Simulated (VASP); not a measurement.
# Band-edge properties of BiB (F-43m), part 2 of 3

Wanted: where the band edges of BiB lie, how heavy the carriers are and how strain moves the gap. The cell is generated by rule, not measured, and may not be a known phase.

VASP 6.6.1, plane waves and PAW; the level of theory is named at each step.

So far, least gap on mesh and path (eV): step 3 (bands on a dense mesh, PBE) 0.537; step 5 (bands with spin-orbit coupling, PBE, spin-orbit coupling) 0.343.

The structure was built from a prototype and need not be the compound's stable phase.

**8. Bands on the mesh of the strain series**

The unstrained gap is taken on the mesh of the strained cells, so that mesh errors cancel.

The input, INCAR:

```
SYSTEM = BiB
PREC = Accurate
ENCUT = 420
EDIFF = 1E-06
NELM = 100
ISMEAR = 0
SIGMA = 0.02
LREAL = .FALSE.
ALGO = Normal
GGA = PE
NBANDS = 21
LORBIT = 11
LWAVE = .FALSE.
LCHARG = .FALSE.
KPAR = 4
ISIF = 2
```

The input, POSCAR:

```
BiB
1.0
    0.0000000000      2.7135500000      2.7135500000
    2.7135500000      0.0000000000      2.7135500000
    2.7135500000      2.7135500000      0.0000000000
B Bi
1 1
Direct
    0.0000000000      0.0000000000      0.0000000000
    0.2500000000      0.2500000000      0.2500000000
```

The input, KPOINTS:

```
Automatic mesh
0
Gamma
10 10 10
0 0 0
```

The input, KPOINTS_OPT:

```
Line mode
16
Line-mode
Reciprocal
  0.00000000   0.00000000   0.00000000 GAMMA
  0.50000000   0.00000000   0.50000000 X

  0.50000000   0.00000000   0.50000000 X
  0.50000000   0.25000000   0.75000000 W

  0.50000000   0.25000000   0.75000000 W
  0.37500000   0.37500000   0.75000000 K

  0.37500000   0.37500000   0.75000000 K
  0.00000000   0.00000000   0.00000000 GAMMA

  0.00000000   0.00000000   0.00000000 GAMMA
  0.50000000   0.50000000   0.50000000 L

  0.50000000   0.50000000   0.50000000 L
  0.62500000   0.25000000   0.62500000 U

  0.62500000   0.25000000   0.62500000 U
  0.50000000   0.25000000   0.75000000 W

  0.50000000   0.25000000   0.75000000 W
  0.50000000   0.50000000   0.50000000 L

  0.50000000   0.50000000   0.50000000 L
  0.37500000   0.37500000   0.75000000 K

  0.62500000   0.25000000   0.62500000 U
  0.50000000   0.00000000   0.50000000 X
```

The projector-augmented-wave data sets are B and Bi_d (PBE family, release 64).

Started as:

```bash
$ mpirun -np 4 vasp_std
```

Elapsed: 14 s, on 4 MPI ranks of AMD EPYC 9R45, shared host; peak memory 0.63 GiB; 52 s of CPU time.

This step gave:

```yaml
scf_cycles: 12
bands: 21
irreducible_k_points: 47
free_energy_toten: -8.970 eV
fermi_energy: 7.664 eV
pressure: 4.282 GPa
least_gap_on_mesh_and_path: 0.5375 eV
least_direct_gap_on_mesh_and_path: 0.5376 eV
```

Electronic bands along the path, in eV, zero at the valence-band top; v1 is the highest filled band, c1 the lowest empty one:

| point | v3 | v2 | v1 | c1 | c2 | c3 | c4 |
| --- | --- | --- | --- | --- | --- | --- | --- |
| Γ | 0.00 | 0.00 | 0.00 | 0.54 | 2.86 | 2.86 | 2.86 |
| 0.47 of the way | -4.14 | -2.18 | -2.18 | 1.15 | 2.65 | 5.71 | 5.71 |
| X | -7.99 | -3.60 | -3.60 | 0.86 | 0.96 | 8.50 | 8.90 |
| 0.53 of the way | -7.82 | -4.26 | -4.03 | 2.12 | 2.15 | 7.19 | 7.40 |
| W | -7.64 | -4.73 | -4.31 | 3.42 | 3.89 | 5.22 | 6.16 |
| 0.53 of the way | -7.66 | -4.93 | -3.63 | 2.18 | 3.73 | 6.18 | 6.93 |
| K | -7.68 | -5.03 | -3.07 | 1.32 | 3.70 | 7.23 | 7.45 |
| 0.47 of the way | -5.43 | -3.54 | -1.17 | 2.06 | 4.29 | 4.48 | 4.56 |
| Γ | 0.00 | 0.00 | 0.00 | 0.54 | 2.86 | 2.86 | 2.86 |
| 0.47 of the way | -4.42 | -0.94 | -0.94 | 0.94 | 3.91 | 3.91 | 4.65 |
| L | -7.89 | -1.67 | -1.67 | 0.54 | 4.23 | 4.23 | 6.02 |
| 0.47 of the way | -7.67 | -3.70 | -2.21 | 1.76 | 3.82 | 5.27 | 6.57 |
| U | -7.68 | -5.03 | -3.07 | 1.32 | 3.70 | 7.23 | 7.45 |
| 0.47 of the way | -7.66 | -4.93 | -3.63 | 2.18 | 3.73 | 6.18 | 6.93 |
| W | -7.64 | -4.73 | -4.31 | 3.42 | 3.89 | 5.22 | 6.16 |
| 0.53 of the way | -7.62 | -3.98 | -2.55 | 2.26 | 3.54 | 5.33 | 6.92 |
| L | -7.89 | -1.67 | -1.67 | 0.54 | 4.23 | 4.23 | 6.02 |
| 0.53 of the way | -7.62 | -4.03 | -2.34 | 1.77 | 3.94 | 5.53 | 6.56 |
| K | -7.68 | -5.03 | -3.07 | 1.32 | 3.70 | 7.23 | 7.45 |
| jump to U | -7.68 | -5.03 | -3.07 | 1.32 | 3.70 | 7.23 | 7.45 |
| 0.47 of the way | -7.90 | -4.29 | -3.44 | 1.03 | 2.02 | 7.93 | 8.28 |
| X | -7.99 | -3.60 | -3.60 | 0.86 | 0.96 | 8.50 | 8.90 |

Of the projections kept (B, Bi), the largest for each band there; the rest of the weight can lie on other orbitals:

| point | v3 | v2 | v1 | c1 | c2 | c3 | c4 |
| --- | --- | --- | --- | --- | --- | --- | --- |
| Γ | B 0.55 | B 0.55 | B 0.55 | B 0.64 | Bi 0.83 | Bi 0.83 | Bi 0.83 |
| X | B 0.58 | Bi 0.60 | Bi 0.60 | Bi 0.58 | Bi 0.53 | B 0.90 | B 0.55 |
| W | B 0.62 | Bi 0.69 | Bi 0.60 | B 0.72 | B 0.71 | Bi 0.66 | Bi 0.98 |
| K | B 0.59 | Bi 0.66 | Bi 0.59 | Bi 0.54 | B 0.68 | Bi 0.52 | Bi 0.60 |
| Γ | B 0.55 | B 0.55 | B 0.55 | B 0.64 | Bi 0.83 | Bi 0.83 | Bi 0.83 |
| L | Bi 0.53 | Bi 0.55 | Bi 0.55 | B 0.55 | Bi 0.72 | Bi 0.72 | B 0.74 |

The path shows a direct gap of 0.54 eV (valence top at Γ, conduction bottom at Γ).

**9. Strained cell, atoms relaxed, strain hydrostatic -0.5 %**

Strain can move atoms inside the cell where symmetry leaves them free, so a relaxation comes before the gap is read.

Edit INCAR of step 8 so:

```diff
@@ -10,3 +10,3 @@
 GGA = PE
-NBANDS = 21
+NBANDS = 15
 LORBIT = 11
@@ -15,2 +15,5 @@
 KPAR = 4
+IBRION = 2
+NSW = 30
 ISIF = 2
+EDIFFG = -0.003
```

The input, POSCAR:

```
BiB
1.0
    0.0000000000      2.6999822500      2.6999822500
    2.6999822500      0.0000000000      2.6999822500
    2.6999822500      2.6999822500      0.0000000000
B Bi
1 1
Direct
    0.0000000000      0.0000000000      0.0000000000
    0.2500000000      0.2500000000      0.2500000000
```

KPOINTS is that of step 8.

Started as:

```bash
$ mpirun -np 4 vasp_std
```

Wall time 4.2 s (4 MPI ranks); peak memory 0.55 GiB.

The forces vanish from the start, and no atom moves.

Numbers from this step:

* SCF cycles: 13
* bands: 15
* free energy (TOTEN): -8.951 eV
* Fermi energy: 7.9 eV
* pressure: 5.734 GPa
* conduction bottom at k: 0.5, 0, 0
* gap on the k-mesh: 0.5971 eV
* least direct gap on the k-mesh: 0.6506 eV

**10. Bands of the strained cell, strain hydrostatic -0.5 %**

The gap is read at the strained, relaxed geometry.

Edit INCAR of step 9 so:

```diff
@@ -10,3 +10,3 @@
 GGA = PE
-NBANDS = 15
+NBANDS = 21
 LORBIT = 11
@@ -15,5 +15,2 @@
 KPAR = 4
-IBRION = 2
-NSW = 30
 ISIF = 2
-EDIFFG = -0.003
```

POSCAR is that of step 9.

KPOINTS is that of step 9.

KPOINTS_OPT is that of step 8.

Started as:

```bash
$ mpirun -np 4 vasp_std
```

Wall time 14 s (4 MPI ranks); peak memory 0.63 GiB.

Numbers from this step:

```yaml
scf_cycles: 12
bands: 21
fermi_energy: 7.929 eV
pressure: 5.714 GPa
least_gap_on_mesh_and_path: 0.5968 eV
least_direct_gap_on_mesh_and_path: 0.6505 eV
```

Electronic bands along the path, in eV, zero at the valence-band top; v1 is the highest filled band, c1 the lowest empty one:

| point | v3 | v2 | v1 | c1 | c2 | c3 | c4 |
| --- | --- | --- | --- | --- | --- | --- | --- |
| Γ | 0.00 | 0.00 | 0.00 | 0.65 | 2.88 | 2.88 | 2.88 |
| 0.47 of the way | -4.14 | -2.22 | -2.22 | 1.15 | 2.68 | 5.77 | 5.77 |
| X | -8.07 | -3.66 | -3.66 | 0.85 | 0.95 | 8.55 | 9.02 |
| 0.47 of the way | -7.93 | -4.22 | -4.02 | 1.89 | 1.90 | 7.60 | 7.67 |
| W | -7.71 | -4.82 | -4.39 | 3.47 | 3.89 | 5.29 | 6.18 |
| 0.47 of the way | -7.72 | -4.99 | -3.82 | 2.41 | 3.77 | 6.07 | 6.85 |
| K | -7.75 | -5.12 | -3.12 | 1.32 | 3.73 | 7.29 | 7.51 |
| 0.47 of the way | -5.46 | -3.60 | -1.19 | 2.12 | 4.33 | 4.52 | 4.57 |
| Γ | 0.00 | 0.00 | 0.00 | 0.65 | 2.88 | 2.88 | 2.88 |
| 0.47 of the way | -4.45 | -0.96 | -0.96 | 0.99 | 3.95 | 3.95 | 4.69 |
| L | -7.99 | -1.69 | -1.69 | 0.60 | 4.26 | 4.26 | 6.02 |
| 0.53 of the way | -7.71 | -4.09 | -2.38 | 1.80 | 3.96 | 5.57 | 6.62 |
| U | -7.75 | -5.12 | -3.12 | 1.32 | 3.73 | 7.29 | 7.51 |
| 0.53 of the way | -7.72 | -4.99 | -3.82 | 2.41 | 3.77 | 6.07 | 6.85 |
| W | -7.71 | -4.82 | -4.39 | 3.47 | 3.89 | 5.29 | 6.18 |
| 0.47 of the way | -7.64 | -4.36 | -2.84 | 2.51 | 3.58 | 5.40 | 7.28 |
| L | -7.99 | -1.69 | -1.69 | 0.60 | 4.26 | 4.26 | 6.02 |
| 0.47 of the way | -7.76 | -3.75 | -2.25 | 1.80 | 3.83 | 5.31 | 6.63 |
| K | -7.75 | -5.12 | -3.12 | 1.32 | 3.73 | 7.29 | 7.51 |
| jump to U | -7.75 | -5.12 | -3.12 | 1.32 | 3.73 | 7.29 | 7.51 |
| 0.47 of the way | -7.97 | -4.37 | -3.50 | 1.02 | 2.03 | 7.99 | 8.37 |
| X | -8.07 | -3.66 | -3.66 | 0.85 | 0.95 | 8.55 | 9.02 |

Of the projections kept (B, Bi), the largest for each band there; the rest of the weight can lie on other orbitals:

| point | v3 | v2 | v1 | c1 | c2 | c3 | c4 |
| --- | --- | --- | --- | --- | --- | --- | --- |
| Γ | B 0.56 | B 0.56 | B 0.56 | B 0.64 | Bi 0.84 | Bi 0.84 | Bi 0.84 |
| X | B 0.58 | Bi 0.60 | Bi 0.60 | Bi 0.58 | Bi 0.54 | B 0.90 | B 0.55 |
| W | B 0.61 | Bi 0.69 | Bi 0.60 | B 0.72 | B 0.70 | Bi 0.66 | Bi 0.97 |
| K | B 0.58 | Bi 0.66 | Bi 0.59 | Bi 0.54 | B 0.67 | Bi 0.52 | Bi 0.57 |
| Γ | B 0.56 | B 0.56 | B 0.56 | B 0.64 | Bi 0.84 | Bi 0.84 | Bi 0.84 |
| L | Bi 0.53 | Bi 0.55 | Bi 0.55 | B 0.55 | Bi 0.72 | Bi 0.72 | B 0.73 |

On this path the gap is indirect, 0.60 eV, with the valence top at Γ and the conduction bottom at L. The least direct gap is 0.65 eV.

**11. Strained cell, atoms relaxed, strain hydrostatic 0.5 %**

Edit INCAR of step 10 so:

```diff
@@ -10,3 +10,3 @@
 GGA = PE
-NBANDS = 21
+NBANDS = 15
 LORBIT = 11
@@ -15,2 +15,5 @@
 KPAR = 4
+IBRION = 2
+NSW = 30
 ISIF = 2
+EDIFFG = -0.003
```

The input, POSCAR:

```
BiB
1.0
    0.0000000000      2.7271177500      2.7271177500
    2.7271177500      0.0000000000      2.7271177500
    2.7271177500      2.7271177500      0.0000000000
B Bi
1 1
Direct
    0.0000000000      0.0000000000      0.0000000000
    0.2500000000      0.2500000000      0.2500000000
```

KPOINTS is that of step 10.

Started as:

```bash
$ mpirun -np 4 vasp_std
```

The job ended after 4 s (4 MPI ranks; peak memory 0.54 GiB).

The forces vanish from the start, and no atom moves.

**12. Bands of the strained cell, strain hydrostatic 0.5 %**

Edit INCAR of step 11 so:

```diff
@@ -10,3 +10,3 @@
 GGA = PE
-NBANDS = 15
+NBANDS = 21
 LORBIT = 11
@@ -15,5 +15,2 @@
 KPAR = 4
-IBRION = 2
-NSW = 30
 ISIF = 2
-EDIFFG = -0.003
```

POSCAR is that of step 11.

KPOINTS is that of step 11.

KPOINTS_OPT is that of step 10.

Started as:

```bash
$ mpirun -np 4 vasp_std
```

Elapsed: 15 s, on 4 MPI ranks; peak memory 0.64 GiB.

The run ends at a pressure of 2.95 GPa.

**13. Strained cell, atoms relaxed, strain along x -0.5 %**

Edit INCAR of step 12 so:

```diff
@@ -10,3 +10,3 @@
 GGA = PE
-NBANDS = 21
+NBANDS = 15
 LORBIT = 11
@@ -15,2 +15,5 @@
 KPAR = 4
+IBRION = 2
+NSW = 30
 ISIF = 2
+EDIFFG = -0.003
```

The input, POSCAR:

```
BiB
1.0
    0.0000000000      2.7135500000      2.7135500000
    2.6999822500      0.0000000000      2.7135500000
    2.6999822500      2.7135500000      0.0000000000
B Bi
1 1
Direct
    0.0000000000      0.0000000000      0.0000000000
    0.2500000000      0.2500000000      0.2500000000
```

KPOINTS is that of step 12.

Started as:

```bash
$ mpirun -np 4 vasp_std
```

The job ended after 8 s (4 MPI ranks; peak memory 0.63 GiB; 30 s of CPU time).

The run keeps the 8 symmetry operations of its start, so it cannot find a distortion of lower symmetry.

The forces vanish from the start, and no atom moves.

**14. Bands of the strained cell, strain along x -0.5 %**

Edit INCAR of step 13 so:

```diff
@@ -10,3 +10,3 @@
 GGA = PE
-NBANDS = 15
+NBANDS = 21
 LORBIT = 11
@@ -15,5 +15,2 @@
 KPAR = 4
-IBRION = 2
-NSW = 30
 ISIF = 2
-EDIFFG = -0.003
```

POSCAR is that of step 13.

KPOINTS is that of step 13.

The input, KPOINTS_OPT:

```
Line mode
16
Line-mode
Reciprocal
  0.00000000   0.00000000   0.00000000 GAMMA
  0.50000000   0.00000000   0.50000000 X

  0.50000000   0.00000000   0.50000000 X
  0.75251888   0.25251888   0.50000000 Y

  0.75251888   0.25251888   0.50000000 Y
  0.75251888   0.37625944   0.37625944 S

  0.75251888   0.37625944   0.37625944 S
  0.00000000   0.00000000   0.00000000 GAMMA

  0.00000000   0.00000000   0.00000000 GAMMA
  0.00000000  -0.50000000  -0.50000000 Z

  0.00000000  -0.50000000  -0.50000000 Z
  0.24748112  -0.37625944  -0.37625944 S1

  0.24748112  -0.37625944  -0.37625944 S1
  0.50000000   0.00000000   0.00000000 N

  0.50000000   0.00000000   0.00000000 N
  0.50000000  -0.25000000   0.25000000 P

  0.50000000  -0.25000000   0.25000000 P
  0.24748112  -0.50000000  -0.25251888 Y1

  0.24748112  -0.50000000  -0.25251888 Y1
  0.00000000  -0.50000000  -0.50000000 Z

  0.50000000   0.00000000   0.50000000 X
  0.50000000  -0.25000000   0.25000000 P
```

Started as:

```bash
$ mpirun -np 4 vasp_std
```

Run time: 19 s. Hardware: 4 MPI ranks; peak memory 0.8 GiB.

The run ends at a pressure of 4.75 GPa.

**15. Strained cell, atoms relaxed, strain along x 0.5 %**

Edit INCAR of step 14 so:

```diff
@@ -10,3 +10,3 @@
 GGA = PE
-NBANDS = 21
+NBANDS = 15
 LORBIT = 11
@@ -15,2 +15,5 @@
 KPAR = 4
+IBRION = 2
+NSW = 30
 ISIF = 2
+EDIFFG = -0.003
```

The input, POSCAR:

```
BiB
1.0
    0.0000000000      2.7135500000      2.7135500000
    2.7271177500      0.0000000000      2.7135500000
    2.7271177500      2.7135500000      0.0000000000
B Bi
1 1
Direct
    0.0000000000      0.0000000000      0.0000000000
    0.2500000000      0.2500000000      0.2500000000
```

KPOINTS is that of step 14.

Started as:

```bash
$ mpirun -np 4 vasp_std
```

It took 8 s on 4 MPI ranks; peak memory 0.62 GiB.

The forces vanish from the start, and no atom moves.

**16. Bands of the strained cell, strain along x 0.5 %**

Edit INCAR of step 15 so:

```diff
@@ -10,3 +10,3 @@
 GGA = PE
-NBANDS = 15
+NBANDS = 21
 LORBIT = 11
@@ -15,5 +15,2 @@
 KPAR = 4
-IBRION = 2
-NSW = 30
 ISIF = 2
-EDIFFG = -0.003
```

POSCAR is that of step 15.

KPOINTS is that of step 15.

The input, KPOINTS_OPT:

```
Line mode
16
Line-mode
Reciprocal
  0.00000000   0.00000000   0.00000000 GAMMA
  0.50000000   0.00000000   0.50000000 X

  0.50000000   0.00000000   0.50000000 X
  0.25248137  -0.24751863   0.50000000 Y

  0.25248137  -0.24751863   0.50000000 Y
  0.00000000  -0.37375931   0.37375931 S

  0.00000000  -0.37375931   0.37375931 S
  0.00000000   0.00000000   0.00000000 GAMMA

  0.00000000   0.00000000   0.00000000 GAMMA
  0.00000000   0.50000000   0.50000000 Z

  0.00000000   0.50000000   0.50000000 Z
  0.00000000   0.37375931   0.62624069 S1

  0.00000000   0.37375931   0.62624069 S1
  0.00000000   0.00000000   0.50000000 N

  0.00000000   0.00000000   0.50000000 N
  0.50000000   0.25000000   0.75000000 P

  0.50000000   0.25000000   0.75000000 P
  0.25248137   0.50000000   0.75248137 Y1

  0.25248137   0.50000000   0.75248137 Y1
  0.00000000   0.50000000   0.50000000 Z

  0.50000000   0.00000000   0.50000000 X
  0.50000000   0.25000000   0.75000000 P
```

Started as:

```bash
$ mpirun -np 4 vasp_std
```

The job ended after 19 s (4 MPI ranks; peak memory 0.8 GiB; 75 s of CPU time).

Within 0.02 Å the cell has space group F-43m; at a tight tolerance a small distortion makes it I-4m2.

The electronic bands at the labelled points (eV, zero at the valence-band top; v1 is the highest filled band, c1 the lowest empty one):

| point | v3 | v2 | v1 | c1 | c2 | c3 | c4 |
| --- | --- | --- | --- | --- | --- | --- | --- |
| Γ | -0.04 | 0.00 | 0.00 | 0.49 | 2.83 | 2.83 | 2.86 |
| 0.47 of the way | -4.14 | -2.19 | -2.18 | 1.13 | 2.62 | 5.64 | 5.72 |
| X | -7.97 | -3.61 | -3.60 | 0.84 | 0.93 | 8.48 | 8.82 |
| 0.47 of the way | -7.84 | -4.13 | -3.95 | 1.84 | 1.84 | 7.55 | 7.62 |
| Y | -7.64 | -4.72 | -4.30 | 3.41 | 3.89 | 5.22 | 6.16 |
| 0.53 of the way | -7.66 | -4.93 | -3.61 | 2.22 | 3.77 | 6.11 | 6.90 |
| S | -7.68 | -5.03 | -3.03 | 1.34 | 3.74 | 7.17 | 7.43 |
| 0.53 of the way | -4.82 | -3.04 | -0.88 | 1.95 | 3.94 | 4.04 | 4.66 |
| Γ | -0.04 | 0.00 | 0.00 | 0.49 | 2.83 | 2.83 | 2.86 |
| 0.53 of the way | -4.82 | -2.48 | -2.48 | 1.01 | 2.48 | 6.21 | 6.21 |
| Z | -8.00 | -3.57 | -3.57 | 0.88 | 0.98 | 8.43 | 8.85 |
| 0.53 of the way | -7.90 | -4.28 | -3.41 | 1.05 | 2.06 | 7.87 | 8.23 |
| S1 | -7.68 | -5.03 | -3.03 | 1.34 | 3.74 | 7.17 | 7.43 |
| 0.47 of the way | -7.62 | -4.04 | -2.31 | 1.78 | 3.91 | 5.50 | 6.53 |
| N | -7.88 | -1.69 | -1.65 | 0.51 | 4.19 | 4.23 | 6.01 |
| 0.53 of the way | -7.55 | -4.28 | -2.79 | 2.41 | 3.54 | 5.31 | 7.20 |
| P | -7.63 | -4.72 | -4.30 | 3.37 | 3.85 | 5.13 | 6.09 |
| 0.47 of the way | -7.67 | -5.01 | -3.10 | 1.30 | 3.65 | 7.11 | 7.40 |
| Y1 | -7.64 | -4.72 | -4.30 | 3.41 | 3.89 | 5.22 | 6.16 |
| 0.53 of the way | -7.86 | -4.12 | -3.94 | 1.92 | 1.92 | 7.46 | 7.55 |
| Z | -8.00 | -3.57 | -3.57 | 0.88 | 0.98 | 8.43 | 8.85 |
| jump to X | -7.97 | -3.61 | -3.60 | 0.84 | 0.93 | 8.48 | 8.82 |
| 0.47 of the way | -7.84 | -4.14 | -3.95 | 1.84 | 1.85 | 7.44 | 7.56 |
| P | -7.63 | -4.72 | -4.30 | 3.37 | 3.85 | 5.13 | 6.09 |

Of the projections kept (B, Bi), the largest for each band there; the rest of the weight can lie on other orbitals:

| point | v3 | v2 | v1 | c1 | c2 | c3 | c4 |
| --- | --- | --- | --- | --- | --- | --- | --- |
| Γ | B 0.55 | B 0.55 | B 0.55 | B 0.64 | Bi 0.83 | Bi 0.83 | Bi 0.83 |
| X | B 0.58 | Bi 0.60 | Bi 0.60 | Bi 0.58 | Bi 0.52 | B 0.90 | B 0.55 |
| Y | B 0.62 | Bi 0.69 | Bi 0.60 | B 0.72 | B 0.71 | Bi 0.66 | Bi 0.98 |
| S | B 0.59 | Bi 0.66 | Bi 0.59 | Bi 0.54 | B 0.68 | Bi 0.52 | Bi 0.61 |
| Γ | B 0.55 | B 0.55 | B 0.55 | B 0.64 | Bi 0.83 | Bi 0.83 | Bi 0.83 |
| Z | B 0.58 | Bi 0.60 | Bi 0.60 | Bi 0.58 | Bi 0.53 | B 0.90 | B 0.55 |

**17. Deformation of the gap**

This step: gap under strain, PBE; plane waves and PAW; invented cell (VASP 6.6.1).

The slopes are differences of the gaps above.

Derived from the runs above.

Linear strain along the axis, or along all three; slopes differ where strain splits an edge or moves it to another point. Gap under strain:

| strain | gap at -0.5 % (eV) | gap unstrained (eV) | gap at +0.5 % (eV) | slope under compression (eV per unit strain) | slope under tension (eV per unit strain) |
| --- | --- | --- | --- | --- | --- |
| hydrostatic | 0.5968 | 0.5375 | 0.4247 | -11.86 | -22.56 |
| along x | 0.5301 | 0.5375 | 0.4862 | 1.48 | -10.26 |

**18. Orbitals for bands with HSE06**

This step: PBE; plane waves and PAW (B, Bi_d); invented cell (VASP 6.6.1).

The hybrid starts from PBE orbitals, which saves many expensive cycles.

The input, INCAR:

```
SYSTEM = BiB
PREC = Accurate
ENCUT = 420
EDIFF = 1E-05
NELM = 100
ISMEAR = 0
SIGMA = 0.02
LREAL = .FALSE.
ALGO = Normal
GGA = PE
NBANDS = 15
LORBIT = 11
LWAVE = .TRUE.
LCHARG = .FALSE.
KPAR = 4
```

The input, POSCAR:

```
BiB
1.0
    0.0000000000      2.7135500000      2.7135500000
    2.7135500000      0.0000000000      2.7135500000
    2.7135500000      2.7135500000      0.0000000000
B Bi
1 1
Direct
    0.0000000000      0.0000000000      0.0000000000
    0.2500000000      0.2500000000      0.2500000000
```

The input, KPOINTS:

```
Automatic mesh
0
Gamma
6 6 6
0 0 0
```

Started as:

```bash
$ mpirun -np 4 vasp_std
```

Wall time 2.2 s (4 MPI ranks); peak memory 0.49 GiB; 6.5 s of CPU time.

(Part 2 of 3 ends here.)

[Lines on the potential files, build, host, timing and source positions are cut from VASP's logs without a mark.]

[Logs are printed without paths, hosts, clocks, repeated set-up lines and the standing remarks that a program may print on its own settings, such as how far it seeks lower states.]

[Hosts, paths, dates, database ids (printed as entryN), source tags and the programs' standing remarks are cut or masked in the printed files.]

[In band tables of VASP the shares of atoms and orbitals are scaled to a sum of 1 inside the atoms' spheres.]
